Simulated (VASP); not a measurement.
Elastic constants (GPa) of a crystal from r2SCAN meta-GGA, VASP's PBE PAW potentials (set 64) run with VASP:

|  | xx | yy | zz | yz | xz | xy |
|---|---|---|---|---|---|---|
| xx | 41.1 | 15.8 | 5.4 | 0.3 | 0.0 | 0.0 |
| yy | 15.8 | 41.1 | 5.4 | -0.3 | 0.0 | 0.0 |
| zz | 5.4 | 5.4 | 14.5 | 0.0 | 0.0 | 0.0 |
| yz | 0.3 | -0.3 | 0.0 | 3.4 | 0.0 | 0.0 |
| xz | 0.0 | 0.0 | 0.0 | 0.0 | 3.4 | 0.3 |
| xy | 0.0 | 0.0 | 0.0 | 0.0 | 0.3 | 12.6 |

Tensors are in the Cartesian frame of the cell as typed.

Problem. Work out the Voigt, Reuss and Hill moduli, Young's modulus and Poisson's ratio.

Solution. All eigenvalues are positive (smallest 3.4 GPa), so the crystal is stable. K_V = (C11+C22+C33+2(C12+C13+C23))/9 = (96.7 + 2×26.6)/9 = 16.7 GPa; G_V = (96.7 − 26.6 + 3×19.4)/15 = 8.6 GPa. From the compliances, K_R = 11.9 GPa and G_R = 5.7 GPa. Hill: K = 14.3 GPa, G = 7.1 GPa, E = 9KG/(3K+G) = 18.3 GPa, ν = (3K−2G)/(2(3K+G)) = 0.286. K/G = 2.01, above Pugh's 1.75; universal anisotropy A^U = 2.91.

Problem. With a density of 5.41 g/cm³, what are the mean sound speeds?

Solution. v_l = √((K+4G/3)/ρ) = 2.10 km/s and v_t = √(G/ρ) = 1.15 km/s. The crystal is CdI₂ (1T layered), trigonal.

The compound is CdI2 in the 1T layered structure. It was relaxed first, which changed the volume by +5 %.
